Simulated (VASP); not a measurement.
# XPS shifts in AlPt9, part 2 of 3

Wanted: the chemical shifts that photoemission would resolve in AlPt9.

VASP 6.6.1, plane waves and PAW; the level of theory is named at each step.

So far. Step 2 (Relaxation): The forces on the free atoms are under 0.05 eV/Å.

## (3) Initial state

Level of this step: PBE; plane waves and PAW (Al, Pt) (VASP).

The cell without a hole gives, with ICORELEVEL = 1, the Kohn-Sham core levels of the initial state.

The input, INCAR:

```
SYSTEM = AlPt9
PREC = Normal
ENCUT = 330
EDIFF = 1E-05
NELM = 120
ISMEAR = 0
SIGMA = 0.1
LREAL = Auto
ALGO = Fast
GGA = PE
NBANDS = 115
LASPH = .TRUE.
LORBIT = 11
LWAVE = .FALSE.
LCHARG = .FALSE.
KPAR = 2
NCORE = 4
ICORELEVEL = 1
ISIF = 0
LVHAR = .TRUE.
```

The input, POSCAR:

```
AlPt9
1.0
    5.6144278426      0.0000000000      0.0000000000
    0.0000000000      5.6144278426      0.0000000000
    0.0000000000      0.0000000000     21.9400000000
Al Pt
2 18
Direct
    0.0000000000      0.0000000000      0.6719733413
    0.0000000000      0.0000000000      0.3280266587
    0.5000000000      0.0000000000      0.6788713787
    0.0000000000      0.5000000000      0.6788713787
    0.5000000000      0.5000000000      0.6801440406
    0.2483699261      0.2483699261      0.5911670287
    0.7516300739      0.2483699261      0.5911670287
    0.2483699261      0.7516300739      0.5911670287
    0.7516300739      0.7516300739      0.5911670287
    0.0000000000      0.0000000000      0.5000000000
    0.5000000000      0.0000000000      0.5000000000
    0.0000000000      0.5000000000      0.5000000000
    0.5000000000      0.5000000000      0.5000000000
    0.2483699261      0.2483699261      0.4088329713
    0.7516300739      0.2483699261      0.4088329713
    0.2483699261      0.7516300739      0.4088329713
    0.7516300739      0.7516300739      0.4088329713
    0.5000000000      0.0000000000      0.3211286213
    0.0000000000      0.5000000000      0.3211286213
    0.5000000000      0.5000000000      0.3198559594
```

The input, KPOINTS:

```
Automatic mesh
0
Gamma
4 4 1
0 0 0
```

The projector-augmented-wave data sets are Al and Pt (PBE family, release 64).

Run with:

```sh
mpirun -np 8 vasp_std
```

Log:

```text
[banner, memory and clock lines left out]
running    8 mpi-ranks, on    1 nodes
 distrk:  each k-point on    4 cores,    2 groups
 distr:  one band on    4 cores,    1 groups

 POSCAR found type information on POSCAR AlPt
 POSCAR found :  2 types and      20 ions
 LDA part: xc-table for (Slater+PW92), standard interpolation
 POSCAR, INCAR and KPOINTS ok, starting setup
 FFT: planning ... GRIDC
 FFT: planning ... GRID_SOFT
 FFT: planning ... GRID
 WAVECAR not read
 entering main loop
       N       E                     dE             d eps       ncg     rms          rms(c)
DAV:   1     0.980429665467E+03    0.98043E+03   -0.65414E+04  1380   0.978E+02
DAV:   2    -0.500994522616E+02   -0.10305E+04   -0.94488E+03  1648   0.241E+02
DAV:   3    -0.119369577185E+03   -0.69270E+02   -0.63170E+02  1632   0.577E+01
DAV:   4    -0.122046190583E+03   -0.26766E+01   -0.26147E+01  1784   0.110E+01
DAV:   5    -0.122110564446E+03   -0.64374E-01   -0.64125E-01  1717   0.175E+00    0.436E+01
RMM:   6    -0.121620523879E+03    0.49004E+00   -0.25741E+01  1464   0.142E+01    0.375E+01
RMM:   7    -0.125704611522E+03   -0.40841E+01   -0.24332E+01  1532   0.114E+01    0.293E+01
RMM:   8    -0.119651658621E+03    0.60530E+01   -0.16056E+01  1433   0.973E+00    0.184E+01
RMM:   9    -0.114718544035E+03    0.49331E+01   -0.57948E+00  1403   0.608E+00    0.431E+00
RMM:  10    -0.114706134453E+03    0.12410E-01   -0.20626E+00  1442   0.294E+00    0.561E+00
RMM:  11    -0.114599199526E+03    0.10693E+00   -0.58243E-01  1465   0.188E+00    0.374E+00
RMM:  12    -0.114575502766E+03    0.23697E-01   -0.19508E-01  1432   0.113E+00    0.200E+00
RMM:  13    -0.114545854802E+03    0.29648E-01   -0.54400E-02  1460   0.580E-01    0.169E+00
RMM:  14    -0.114519596160E+03    0.26259E-01   -0.26935E-02  1488   0.366E-01    0.937E-01
RMM:  15    -0.114510163372E+03    0.94328E-02   -0.12371E-02  1521   0.221E-01    0.260E-01
RMM:  16    -0.114509870229E+03    0.29314E-03   -0.32452E-03  1631   0.102E-01    0.127E-01
RMM:  17    -0.114509754074E+03    0.11615E-03   -0.17245E-03  1534   0.814E-02    0.993E-02
RMM:  18    -0.114509684118E+03    0.69956E-04   -0.31648E-04  1590   0.348E-02    0.542E-02
RMM:  19    -0.114509711825E+03   -0.27707E-04   -0.76995E-05  1313   0.191E-02    0.346E-02
RMM:  20    -0.114509774998E+03   -0.63173E-04   -0.33063E-05  1071   0.116E-02    0.108E-02
RMM:  21    -0.114509912499E+03   -0.13750E-03   -0.30454E-05  1051   0.934E-03    0.887E-03
RMM:  22    -0.114510033026E+03   -0.12053E-03   -0.15166E-05   945   0.664E-03    0.100E-02
RMM:  23    -0.114510100956E+03   -0.67930E-04   -0.65836E-06   827   0.457E-03    0.343E-03
RMM:  24    -0.114510187339E+03   -0.86383E-04   -0.38871E-06   838   0.436E-03    0.269E-03
RMM:  25    -0.114510215398E+03   -0.28059E-04   -0.11060E-06   383   0.223E-03    0.177E-03
RMM:  26    -0.114510228023E+03   -0.12625E-04   -0.65090E-07   310   0.202E-03    0.728E-04
RMM:  27    -0.114510230650E+03   -0.26272E-05   -0.26008E-07   224   0.187E-03
   1 F= -.11451023E+03 E0= -.11440773E+03  d E =-.205007E+00
```

Elapsed: 54 s, on 8 MPI ranks of AMD EPYC 7R43, shared host; peak memory 1.4 GiB.

From OUTCAR (step 3):

```text
The static configuration has the point symmetry D_4h.

 Found      6 irreducible k-points:

   k-points           NKPTS =      6   k-points in BZ     NKDIM =      6   number of bands    NBANDS=    115

   NELECT =     186.0000    total number of electrons

 the core state eigenenergies are
   1-  1s  -1504.8185  2s   -101.7820  2p    -63.2538
   2-  1s  -1504.8185  2s   -101.7820  2p    -63.2538
   3-  1s -78395.8831  2s -13765.4957  2p -11925.7671  3s  -3229.3630  3p  -2693.8639
       3d  -2114.2325  4s   -689.6810  4p   -514.1259  4d   -301.1999  4f    -64.6118
       5s    -96.1079  5p    -50.2333
   4-  1s -78395.8831  2s -13765.4957  2p -11925.7671  3s  -3229.3630  3p  -2693.8639
       3d  -2114.2325  4s   -689.6810  4p   -514.1259  4d   -301.1999  4f    -64.6118
       5s    -96.1079  5p    -50.2333
   5-  1s -78395.9298  2s -13765.5432  2p -11925.8150  3s  -3229.4008  3p  -2693.9016
       3d  -2114.2719  4s   -689.7048  4p   -514.1482  4d   -301.2211  4f    -64.6299
       5s    -96.0960  5p    -50.2022
   6-  1s -78396.6090  2s -13766.2522  2p -11926.5222  3s  -3230.1143  3p  -2694.6150
       3d  -2114.9864  4s   -690.4235  4p   -514.8678  4d   -301.9422  4f    -65.3528
       5s    -96.8281  5p    -50.9293
   7-  1s -78396.6090  2s -13766.2522  2p -11926.5222  3s  -3230.1143  3p  -2694.6150
       3d  -2114.9864  4s   -690.4235  4p   -514.8678  4d   -301.9422  4f    -65.3528
       5s    -96.8281  5p    -50.9293
   8-  1s -78396.6090  2s -13766.2522  2p -11926.5222  3s  -3230.1143  3p  -2694.6150
       3d  -2114.9864  4s   -690.4235  4p   -514.8678  4d   -301.9422  4f    -65.3528
       5s    -96.8281  5p    -50.9293
   9-  1s -78396.6090  2s -13766.2522  2p -11926.5222  3s  -3230.1143  3p  -2694.6150
       3d  -2114.9864  4s   -690.4235  4p   -514.8678  4d   -301.9422  4f    -65.3528
       5s    -96.8281  5p    -50.9293
  10-  1s -78396.8016  2s -13766.4414  2p -11926.7119  3s  -3230.2941  3p  -2694.7947
       3d  -2115.1675  4s   -690.5893  4p   -515.0321  4d   -302.1051  4f    -65.5126
       5s    -96.9596  5p    -51.0456
  11-  1s -78396.6675  2s -13766.3064  2p -11926.5769  3s  -3230.1609  3p  -2694.6615
       3d  -2115.0339  4s   -690.4586  4p   -514.9017  4d   -301.9749  4f    -65.3829
       5s    -96.8353  5p    -50.9247
  12-  1s -78396.6675  2s -13766.3064  2p -11926.5769  3s  -3230.1609  3p  -2694.6615
       3d  -2115.0339  4s   -690.4586  4p   -514.9017  4d   -301.9749  4f    -65.3829
       5s    -96.8353  5p    -50.9247
  13-  1s -78396.0468  2s -13765.6830  2p -11925.9527  3s  -3229.5609  3p  -2694.0618
       3d  -2114.4302  4s   -689.8934  4p   -514.3400  4d   -301.4162  4f    -64.8314
       5s    -96.3517  5p    -50.4770
  14-  1s -78396.6090  2s -13766.2522  2p -11926.5222  3s  -3230.1143  3p  -2694.6150
       3d  -2114.9864  4s   -690.4235  4p   -514.8678  4d   -301.9422  4f    -65.3528
       5s    -96.8281  5p    -50.9293
  15-  1s -78396.6090  2s -13766.2522  2p -11926.5222  3s  -3230.1143  3p  -2694.6150
[...]
3d  -2114.2719  4s   -689.7048  4p   -514.1482  4d   -301.2211  4f    -64.6299
       5s    -96.0960  5p    -50.2022

 E-fermi :   1.6729

 k-point     1 :       0.0000    0.0000    0.0000
  band No.  band energies     occupation
    ...
     85       1.4917      1.98960
     86       1.5652      1.87207
     87       1.5652      1.87207
     88       1.5708      1.85111
     89       1.6287      1.46835
     90       1.7345      0.38358
     91       1.7697      0.17087
     92       1.9423      0.00014
     93       1.9423      0.00014
     94       1.9866      0.00001
    ...

 k-point     2 :       0.2500    0.0000    0.0000
  band No.  band energies     occupation
    ...
     88       1.5064      1.98147
     89       1.6091      1.63281
     90       1.6355      1.40284
     91       1.6610      1.13367
     92       1.7016      0.68516
     93       1.7256      0.45599
     94       1.7702      0.16857
     95       1.8010      0.06992
     96       1.8053      0.06122
     97       1.9311      0.00026
    ...

 POSITION                                       TOTAL-FORCE (eV/Angst)
 -----------------------------------------------------------------------------------
      0.00000      0.00000     14.74310        -0.000000      0.000000     -0.049729
      0.00000      0.00000      7.19690        -0.000000     -0.000000      0.049729
      2.80721      0.00000     14.89444        -0.000000     -0.000000     -0.131667
      0.00000      2.80721     14.89444        -0.000000     -0.000000     -0.131667
      2.80721      2.80721     14.92236        -0.000000      0.000000      0.104881
      1.39446      1.39446     12.97020         0.009488      0.009488     -0.057155
      4.21997      1.39446     12.97020        -0.009488      0.009488     -0.057155
      1.39446      4.21997     12.97020         0.009488     -0.009488     -0.057155
      4.21997      4.21997     12.97020        -0.009488     -0.009488     -0.057155
      0.00000      0.00000     10.97000        -0.000000     -0.000000     -0.000000
      2.80721      0.00000     10.97000        -0.000000     -0.000000     -0.000000
      0.00000      2.80721     10.97000        -0.000000     -0.000000     -0.000000
      2.80721      2.80721     10.97000        -0.000000     -0.000000     -0.000000
      1.39446      1.39446      8.96980         0.009488      0.009488      0.057155
      4.21997      1.39446      8.96980        -0.009488      0.009488      0.057155
      1.39446      4.21997      8.96980         0.009488     -0.009488      0.057155
      4.21997      4.21997      8.96980        -0.009488     -0.009488      0.057155
      2.80721      0.00000      7.04556        -0.000000     -0.000000      0.131667
      0.00000      2.80721      7.04556        -0.000000     -0.000000      0.131667
      2.80721      2.80721      7.01764        -0.000000      0.000000     -0.104881
 -----------------------------------------------------------------------------------
    total drift:                                0.000000      0.000000     -0.000000

  FREE ENERGIE OF THE ION-ELECTRON SYSTEM (eV)
  ---------------------------------------------------
  free  energy   TOTEN  =      -114.5102306498 eV

  energy  without entropy=     -114.3052231997  energy(sigma->0) =     -114.40772692

 total charge
# of ion       s       p       d       tot
------------------------------------------
    1        0.400   0.301   0.000   0.701
    2        0.400   0.301   0.000   0.701
    3        0.601   0.390   8.097   9.088
    4        0.601   0.390   8.097   9.088
    5        0.619   0.393   8.026   9.038
    6        0.626   0.580   8.034   9.240
    7        0.626   0.580   8.034   9.240
    8        0.626   0.580   8.034   9.240
    9        0.626   0.580   8.034   9.240
   10        0.619   0.579   7.986   9.183
   11        0.619   0.570   7.996   9.184
   12        0.619   0.570   7.996   9.184
   13        0.605   0.532   8.081   9.218
   14        0.626   0.580   8.034   9.240
   15        0.626   0.580   8.034   9.240
   16        0.626   0.580   8.034   9.240
   17        0.626   0.580   8.034   9.240
   18        0.601   0.390   8.097   9.088
   19        0.601   0.390   8.097   9.088
   20        0.619   0.393   8.026   9.038
--------------------------------------------------
tot         11.915   9.841 144.770 166.526

[... 5 parts as in an earlier step ...]

[... 6 further parts left out ...]
```

These are scalar-relativistic Kohn-Sham levels of the ground state, with no core hole, so they are not binding energies.

Numbers from this step:

- free energy (TOTEN): -114.5102 eV
- energy at zero smearing: -114.4077 eV
- Fermi energy: 1.673 eV

The two shallowest core shells; atoms whose shallowest level rounds to another's at 0.01 eV are left out. Core levels, by row:

```csv
atom,shell,level below the Fermi level (eV)
Al1,2s,103.5
Al1,2p,64.93
Pt3,4f,66.28
Pt3,5p,51.91
Pt5,4f,66.3
Pt5,5p,51.88
Pt6,4f,67.03
Pt6,5p,52.6
Pt10,4f,67.19
Pt10,5p,52.72
Pt13,4f,66.5
Pt13,5p,52.15
```

(Part 2 of 3 ends here.)

[Lines on the potential files, build, host, timing and source positions are cut from VASP's logs without a mark.]

[Logs are printed without paths, hosts, clocks, repeated set-up lines and the standing remarks that a program may print on its own settings, such as how far it seeks lower states.]

[Hosts, paths, dates, database ids (printed as entryN), source tags and the programs' standing remarks are cut or masked in the printed files.]
